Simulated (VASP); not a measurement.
These are LDA (Ceperley-Alder, Perdew-Zunger), VASP's LDA PAW potentials (set 64) (plane waves; VASP) values and carry that method's errors.

The input files of a VASP run:

**INCAR**
```
NSW  =  40   # most ionic steps
NELM  =  100   # most electronic steps
LREAL  =  .False.
IBRION  =  2
ALGO  =  Normal   # blocked Davidson
EDIFF  =  1E-6   # SCF stop (eV)
EDIFFG  =  -0.02
ISPIN  =  2   # spin-polarised
PREC  =  Accurate
LORBIT  =  10
SIGMA  =  0.1   # width (eV)
ISIF  =  3   # ions, shape and volume
ENCUT  =  500   # plane-wave cut-off (eV)
LASPH  =  .True.
SYSTEM  =  MnAs
PSTRESS  =  200
LMAXMIX  =  4
LCHARG  =  .False.
LWAVE  =  .False.
MAGMOM  =  2*1.8 2*-0.1
ISMEAR  =  1   # Methfessel-Paxton
```

### KPOINTS
```
Automatic mesh
0
Gamma
11 11 6
0 0 0
```

File POSCAR:
```
MnAs
1
    1.6020460556    -2.7748239448     0.0000000000
    1.6020460556     2.7748239448    -0.0000000000
   -0.0000000000    -0.0000000000     5.4749635845
Mn As
2 2
Direct
  0.0000000000   0.0000000000   0.5000000000
  0.0000000000   0.0000000000   0.0000000000
  0.3333330000   0.6666670000   0.2500000000
  0.6666670000   0.3333330000   0.7500000000
```

POTCAR, in this order: Mn_pv As (LDA.64 set). Program: vasp_std.

What VASP printed:

File OSZICAR:
```
       N       E                     dE             d eps       ncg     rms          rms(c)
DAV:   1     0.359739527828E+03    0.35974E+03   -0.19363E+04  6352   0.168E+03
DAV:   2    -0.132697523869E+02   -0.37301E+03   -0.36252E+03  6272   0.476E+02
DAV:   3    -0.333296405269E+02   -0.20060E+02   -0.19590E+02  7416   0.119E+02
DAV:   4    -0.336918855902E+02   -0.36225E+00   -0.36183E+00  6536   0.158E+01
DAV:   5    -0.336969240058E+02   -0.50384E-02   -0.50383E-02  7320   0.203E+00    0.239E+01
DAV:   6    -0.339521364289E+02   -0.25521E+00   -0.35118E+01  6608   0.650E+01    0.151E+01
DAV:   7    -0.314918170603E+02    0.24603E+01   -0.15355E+01  6336   0.451E+01    0.726E+00
DAV:   8    -0.313587346786E+02    0.13308E+00   -0.81989E-01  6272   0.738E+00    0.198E+00
DAV:   9    -0.313506601353E+02    0.80745E-02   -0.43360E-02  7016   0.198E+00    0.550E-01
DAV:  10    -0.313502720388E+02    0.38810E-03   -0.24625E-03  6288   0.372E-01    0.271E-01
DAV:  11    -0.313501101975E+02    0.16184E-03   -0.69409E-04  6816   0.236E-01    0.891E-02
DAV:  12    -0.313501341398E+02   -0.23942E-04   -0.41130E-05  6608   0.678E-02    0.359E-02
DAV:  13    -0.313501381220E+02   -0.39823E-05   -0.10669E-05  6704   0.330E-02    0.143E-02
DAV:  14    -0.313501397233E+02   -0.16013E-05   -0.26707E-06  5096   0.151E-02    0.991E-03
DAV:  15    -0.313501404469E+02   -0.72364E-06   -0.33659E-06  5384   0.134E-02
   1 F= -.25273814E+02 E0= -.25273715E+02  d E =-.252738E+02  mag=     1.5504
```

OUTCAR:
```
------------------------ aborting loop because EDIFF is reached ----------------------------------------
  FORCE on cell =-STRESS in cart. coord.  units (eV):
  Direction    XX          YY          ZZ          XY          YZ          ZX
  --------------------------------------------------------------------------------------
  Total        6.0327505      6.0327452      6.0322733      0.0000000      0.0000000      0.0000000
  in kB      198.5657265    198.5655519    198.5500166      0.0000000      0.0000000      0.0000000
  external PRESSURE =      -1.4395683 kB  Pullay stress =     200.0000000 kB
  volume of cell :       48.68
      direct lattice vectors                 reciprocal lattice vectors
     1.602046056 -2.774823945  0.000000000     0.312100890 -0.180191612  0.000000000
     1.602046056  2.774823945  0.000000000     0.312100890  0.180191612  0.000000000
     0.000000000  0.000000000  5.474963585     0.000000000  0.000000000  0.182649617
 POSITION                                       TOTAL-FORCE (eV/Angst)
 -----------------------------------------------------------------------------------
      0.00000      0.00000      2.73748        -0.000000      0.000000      0.000000
      0.00000      0.00000      0.00000        -0.000000     -0.000000      0.000000
      1.60205      0.92494      1.36874         0.000000     -0.000000      0.000000
      1.60205     -0.92494      4.10622         0.000000      0.000000     -0.000000
 -----------------------------------------------------------------------------------
    total drift:                               -0.000000     -0.000000     -0.000000
  FREE ENERGIE OF THE ION-ELECTRON SYSTEM (eV)
  ---------------------------------------------------
  free  energy   TOTEN  =       -31.3501404469 eV

  energy  without entropy=      -31.3498421336  energy(sigma->0) =      -31.35004101
  enthalpy is  TOTEN    =       -25.2738143310 eV   P V=        6.0763261159

 total charge

# of ion       s       p       d       tot
------------------------------------------
    1        0.340   6.376   5.506  12.221
    2        0.340   6.376   5.506  12.221
    3        1.216   1.664   0.138   3.018
    4        1.216   1.664   0.138   3.018
--------------------------------------------------
tot          3.111  16.080  11.288  30.478

 magnetization (x)

# of ion       s       p       d       tot
------------------------------------------
    1        0.012   0.000   0.800   0.813
    2        0.012   0.000   0.800   0.813
    3       -0.003  -0.033  -0.001  -0.038
    4       -0.003  -0.033  -0.001  -0.038
--------------------------------------------------
tot          0.018  -0.066   1.597   1.549

 reached required accuracy - stopping structural energy minimisation
```
(Selected blocks of OUTCAR.)

The compound is MnAs in the NiAs type structure. It was relaxed first under an external pressure of 20 GPa.
